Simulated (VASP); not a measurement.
# CrMo2 in VASP: single point with PBE

Aim: the single point of CrMo2 with PBE.

All numbers are computed with VASP 6.6.1; they aren't measurements. Logs are shortened: lines on timing, memory, paths and dates and some standing lists are left out, and cuts for length are marked.

### 1 The cell of the first run

The cell holds a slab with vacuum, 6 atoms: a = 2.725 Å, b = 5.450 Å, c = 18.348 Å, α = 90.00°, β = 90.00°, γ = 109.47°.

### 2 Single point, PBE, collinear spin, antiferromagnetic start

Contents of INCAR:

```
SYSTEM = CrMo2
  PREC = Accurate
  ENCUT = 520
  EDIFF = 1E-7
  ISMEAR = -1
  SIGMA = 0.15
  LREAL = .FALSE.
  LASPH = .TRUE.
  NELM = 150
  ALGO = Normal
  ISIF = 2
  LWAVE = .FALSE.
  LCHARG = .FALSE.
  ISPIN = 2
  MAGMOM = 0 0 0 0 2.6 -2.6
  LORBIT = 11
  LMAXMIX = 4
  GGA = PE
  NBANDS = 53
  KPAR = 4
```

Contents of KPOINTS:

```
Automatic mesh
0
G
  14 7 1
  0 0 0
```

Contents of POSCAR:

```
CrMo2
1.0
    1.5734150000     -2.2251450000      0.0000000000
    3.1468300000      4.4502900000      0.0000000000
    0.0000000000      0.0000000000     18.3483010000
Mo Cr
4 2
Direct
    0.0000000000      0.0000000000      0.3815070000
    0.0000000000      0.5000000000      0.3815070000
    0.5000000000      0.2500000000      0.5027790000
    0.5000000000      0.7500000000      0.5027790000
    0.0000000000      0.0000000000      0.6184930000
    0.0000000000      0.5000000000      0.6184930000
```

Potentials or basis: VASP PAW PBE potentials, release 64 (Mo_sv, Cr_pv).

Launch:

```console
> cat potpaw_PBE.64/Mo_sv/POTCAR potpaw_PBE.64/Cr_pv/POTCAR > POTCAR
> mpirun -np 4 vasp_std > vasp.out
```

OUTCAR:

```text
SYSTEM = CrMo2
   PREC = Accurate
   ENCUT = 520
   EDIFF = 1E-7
   ISMEAR = -1
   LREAL = .FALSE.
   LASPH = .TRUE.
   NELM = 150
   ISIF = 2
   ISPIN = 2
   LORBIT = 11
   GGA = PE

 ion  position               nearest neighbor table
   1  0.000  0.000  0.382-   3 2.73   4 2.73   2 2.73   2 2.73   3 3.15   4 3.15   2 3.15   2 3.15

   2  0.000  0.500  0.382-   4 2.73   3 2.73   1 2.73   1 2.73   3 3.15   4 3.15   1 3.15   1 3.15

   3  0.500  0.250  0.503-   6 2.64   5 2.64   1 2.73   2 2.73   4 2.73   4 2.73   5 3.08   6 3.08
                             1 3.15   2 3.15   4 3.15   4 3.15
   4  0.500  0.750  0.503-   5 2.64   6 2.64   2 2.73   1 2.73   3 2.73   3 2.73   5 3.08   6 3.08
                             1 3.15   2 3.15   3 3.15   3 3.15
   5  0.000  0.000  0.618-   3 2.64   4 2.64   6 2.73   6 2.73   3 3.08   4 3.08   6 3.15   6 3.15

   6  0.000  0.500  0.618-   4 2.64   3 2.64   5 2.73   5 2.73   3 3.08   4 3.08   5 3.15   5 3.15

  LATTYP: Found a simple monoclinic cell.
 ALAT       =     2.7252348584
 B/A-ratio  =     6.7327411961
 C/A-ratio  =     1.9148541455
 COS(beta)  =    -0.1740775923

  Lattice vectors:

 A1 = (   1.5734150000,  -2.2251450000,   0.0000000000)
 A2 = (   0.0000000000,   0.0000000000,  18.3483010000)
 A3 = (  -4.7202450000,  -2.2251450000,   0.0000000000)

Analysis of symmetry for initial positions (statically):
=====================================================================
 Subroutine PRICEL returns following result:

  LATTYP: Found a base centered orthorhombic cell.
 ALAT       =     3.1468300000
 B/A-ratio  =     1.4142136690
 C/A-ratio  =     5.8307252060
[... 12 lines left out ...]
 Subroutine GETGRP returns: Found  2 space group operations
 (whereof  2 operations were pure point group operations)
 out of a pool of  4 trial point group operations.

The static configuration has the point symmetry C_2 .

Analysis of symmetry for dynamics (positions and initial velocities):
=====================================================================
 Subroutine PRICEL returns following result:

  LATTYP: Found a base centered orthorhombic cell.
 ALAT       =     3.1468300000
 B/A-ratio  =     1.4142136690
 C/A-ratio  =     5.8307252060
[... 12 lines left out ...]
 Subroutine GETGRP returns: Found  2 space group operations
 (whereof  2 operations were pure point group operations)
 out of a pool of  4 trial point group operations.

The dynamic configuration has the point symmetry C_2 .

Analysis of structural, dynamic, and magnetic symmetry:
=====================================================================
 Subroutine PRICEL returns following result:

  LATTYP: Found a base centered orthorhombic cell.
 ALAT       =     3.1468300000
 B/A-ratio  =     1.4142136690
 C/A-ratio  =     5.8307252060
[... 12 lines left out ...]
 Subroutine GETGRP returns: Found  2 space group operations
 (whereof  2 operations were pure point group operations)
 out of a pool of  4 trial point group operations.

The overall configuration has the point symmetry C_2 .

 Subroutine INISYM returns: Found  2 space group operations
 (whereof  2 operations are pure point group operations),
 and found     2 'primitive' translations

----------------------------------------------------------------------------------------

                                     Primitive cell

  volume of cell :     128.4776

  direct lattice vectors                    reciprocal lattice vectors
     1.573415000 -2.225145000  0.000000000     0.317780115 -0.224704457  0.000000000
     1.573415000  2.225145000  0.000000000     0.317780115  0.224704457  0.000000000
     0.000000000  0.000000000 18.348301000     0.000000000  0.000000000  0.054500959

  length of vectors
     2.725234858  2.725234858 18.348301000     0.389199557  0.389199557  0.054500959

  position of ions in fractional coordinates (direct lattice)
     0.000000000  0.000000000  0.381507000
     0.500000000  0.500000000  0.502779000
     0.000000000  0.000000000  0.618493000

  ion indices of the primitive-cell ions
   primitive index   ion index
                 1           1
                 2           3
                 3           5

----------------------------------------------------------------------------------------
[... 70 lines left out ...]
 [... further k-points ...]
   k-points           NKPTS =     50   k-points in BZ     NKDIM =     50   number of bands    NBANDS=     53
   number of dos      NEDOS =    301   number of ions     NIONS =      6
   total plane-waves  NPLWV = 117600
   dimension x,y,z NGX =    20 NGY =   42 NGZ =  140
   dimension x,y,z NGXF=    40 NGYF=   84 NGZF=  280
   ions per type =               4   2
   NGX,Y,Z   is equivalent  to a cutoff of  12.20, 12.81, 12.68 a.u.
   NGXF,Y,Z  is equivalent  to a cutoff of  24.40, 25.62, 25.37 a.u.
 SYSTEM =  CrMo2
   PREC   = accura    normal or accurate (medium, high low for compatibility)
   ISTART =      0    job   : 0-new  1-cont  2-samecut
   ICHARG =      2    charge: 1-file 2-atom 10-const
   ISPIN  =      2    spin polarized calculation?
   LNONCOLLINEAR =      F non collinear calculations
   LSORBIT =      F    spin-orbit coupling
   LASPH  =      T    aspherical Exc in radial PAW
   ENCUT  =  520.0 eV  38.22 Ry    6.18 a.u.   5.07 10.13 34.12*2*pi/ulx,y,z
   NELM   =    150;   NELMIN=  2; NELMDL= -5     # of ELM steps
   EDIFF  = 0.1E-06   stopping-criterion for ELM
   LREAL  =      F    real-space projection
   EDIFFG = 0.1E-05   stopping-criterion for IOM
   NSW    =      0    number of steps for IOM
   IBRION =     -1    ionic relax: 0-MD 1-quasi-New 2-CG
   NFREE  =      0    steps in history (QN), initial steepest desc. (CG)
   ISIF   =      2    stress and relaxation
   ISYM   =      2    0-nonsym 1-usesym 2-fastsym
   POTIM  = 0.5000    time-step for ionic-motion
   TEBEG  =    0.0;   TEEND  =   0.0 temperature during run
   PSTRESS=    0.0 pullay stress
   NELECT =      80.0000    total number of electrons
   NUPDOWN=      -1.0000    fix difference up-down
   EMIN   =  10.00;   EMAX   =-10.00  energy-range for DOS
   EFERMI =   0.00;   METHOD = LEGACY
   ISMEAR =    -1;   SIGMA  =   0.15  broadening in eV -4-tet -1-fermi 0-gaus
   EFERMI_NEDOS =   21; number of points for ismear=-14 and -15
   IALGO  =     38    algorithm
   IMIX   =      4    mixing-type and parameters
     AMIX     =   0.40;   BMIX     =  1.00
     AMIX_MAG =   1.60;   BMIX_MAG =  1.00
  volume/ion in A,a.u.               =      42.83       289.00
  Fermi-wavevector in a.u.,A,eV,Ry     =   1.109564  2.096772 16.750570  1.231132
  Thomas-Fermi vector in A             =   2.246105
   LORBIT       =     11    0 simple, 1 ext, 2 COOP (PROOUT), +10 PAW based schemes
   GGA     = PE    functional components
   LHFCALC =     F    Hartree Fock is set to
   AEXX    =    0.0000 exact exchange contribution
   IVDW    =     0    specifies the selected vdW correction
   LEPSILON=     F    determine dielectric tensor
   LRPA    =     F    only Hartree local field effects (RPA)
 spin polarized calculation
  energy-cutoff  :      520.00
  volume of cell :      256.96
 maximum number of plane-waves:      6960
   NGX = 11   NGY = 21   NGZ = 69

 number of electron      79.9999994 magnetization       0.0000000

 number of electron      79.9999994 magnetization      -0.0000000

 Free energy of the ion-electron system (eV)
  ---------------------------------------------------
  ext. energy  EPLUGINS =         0.00000000
  ---------------------------------------------------
  free energy    TOTEN  =       -57.40315275 eV

  energy without entropy =      -56.84477789  energy(sigma->0) =      -57.12396532

 E-fermi :   1.2328     XC(G=0):  -5.7643

 val. band max:        1.2115607433   @ k =   0.1429  -0.0000   0.0000
 cond. band min:       1.2466913964   @ k =  -0.1429   0.4286   0.0000
 fundamental gap:      0.0351306531
 Fermi energy:         1.2328473052

 spin component 1

 k-point     1 :       0.0000    0.0000    0.0000
  band No.  band energies     occupation
      1     -59.8672      1.00000
      2     -59.7068      1.00000
      3     -59.6983      1.00000
      4     -59.5902      1.00000
      5     -42.7917      1.00000
      6     -42.6955      1.00000
[... 1309 lines left out ...]
     51       3.2046      0.00000
     52       3.4999      0.00000

 [... further k-points ...]

 spin component 2

 k-point     1 :       0.0000    0.0000    0.0000
  band No.  band energies     occupation
      1     -59.8672      1.00000
      2     -59.7068      1.00000
      3     -59.6983      1.00000
      4     -59.5902      1.00000
      5     -42.7917      1.00000
      6     -42.6955      1.00000
[... 1309 lines left out ...]
     51       3.2046      0.00000
     52       3.5000      0.00000

 [... further k-points ...]

 [bands above 52 left out]

------------------------ aborting loop because EDIFF is reached ----------------------------------------

  FORCE on cell =-STRESS in cart. coord.  units (eV):
  Direction    XX          YY          ZZ          XY          YZ          ZX
  --------------------------------------------------------------------------------------
  -------------------------------------------------------------------------------------
  Total       -6.7412200     -5.9891356     -3.5016981     -1.4588634      0.0000000      0.0000000
  in kB      -42.0331206    -37.3436941    -21.8339260     -9.0963622      0.0000000      0.0000000
  external PRESSURE =     -33.7369136 kB  Pullay stress =       0.0000000 kB

 VOLUME and BASIS-vectors are now :
 -----------------------------------------------------------------------------
  energy-cutoff  :      520.00
  volume of cell :      256.96
      direct lattice vectors                 reciprocal lattice vectors
     1.573415000 -2.225145000  0.000000000     0.317780115 -0.224704457  0.000000000
     3.146830000  4.450290000  0.000000000     0.158890058  0.112352229  0.000000000
     0.000000000  0.000000000 18.348301000     0.000000000  0.000000000  0.054500959

 POSITION                                       TOTAL-FORCE (eV/Angst)
 -----------------------------------------------------------------------------------
      0.00000      0.00000      7.00001        -0.000000     -0.000000      0.566618
      1.57342      2.22514      7.00001         0.000000     -0.000000      0.566618
      1.57342      0.00000      9.22514         0.000000      0.000000     -0.344816
      3.14683      2.22515      9.22514         0.000000      0.000000     -0.344816
      0.00000      0.00000     11.34830        -0.000000     -0.000000     -0.221802
      1.57342      2.22514     11.34830         0.000000     -0.000000     -0.221802
 -----------------------------------------------------------------------------------
    total drift:                                0.000000     -0.000000     -0.000231

  FREE ENERGIE OF THE ION-ELECTRON SYSTEM (eV)
  ---------------------------------------------------
  free  energy   TOTEN  =       -57.4031527485 eV

  energy  without entropy=      -56.8447778917  energy(sigma->0) =      -57.12396532

 total charge

# of ion       s       p       d       tot
------------------------------------------
    1        2.367   6.126   3.899  12.392
    2        2.367   6.126   3.899  12.392
    3        2.378   6.186   3.923  12.487
    4        2.378   6.186   3.923  12.487
    5        0.355   6.210   4.070  10.634
    6        0.355   6.210   4.070  10.634
--------------------------------------------------
tot         10.201  37.042  23.784  71.027

 magnetization (x)

# of ion       s       p       d       tot
------------------------------------------
    1       -0.005  -0.001  -0.099  -0.106
    2        0.005   0.001   0.099   0.106
    3        0.000   0.000   0.000   0.000
    4        0.000   0.000   0.000   0.000
    5        0.047   0.041   2.652   2.740
    6       -0.047  -0.041  -2.652  -2.740
--------------------------------------------------
tot          0.000   0.000   0.000   0.000
```

Wall time 16 min (4 MPI ranks of Intel Xeon Platinum 8488C (Sapphire Rapids), shared host); peak memory 1.1 GiB.

What came out:

```
Free energy                                           : -57.4032 eV
Largest force                                         : 0.567 eV/Å
Band gap on the k mesh                                : zero (filled and empty bands overlap)
Net moment                                            : 0.00 μB per cell
Site moments                                          : Mo -0.11, +0.11, +0.00 (each value once); Cr +2.74, -2.74 μB
Valence electrons inside the program's atomic spheres : Mo 12.39, 12.49 (each value once); Cr 10.63
```

Forces on the atoms (eV/Å):
```
Mo   0.000  0.000  0.567
Mo   0.000  0.000  0.567
Mo   0.000  0.000 -0.345
Mo   0.000  0.000 -0.345
Cr   0.000  0.000 -0.222
Cr   0.000  0.000 -0.222
```

Caveat: the antiferromagnetic order is the one typed at the start, and another may lie lower.

The gap in the log of VASP goes by the Fermi energy; the results here count the filled bands.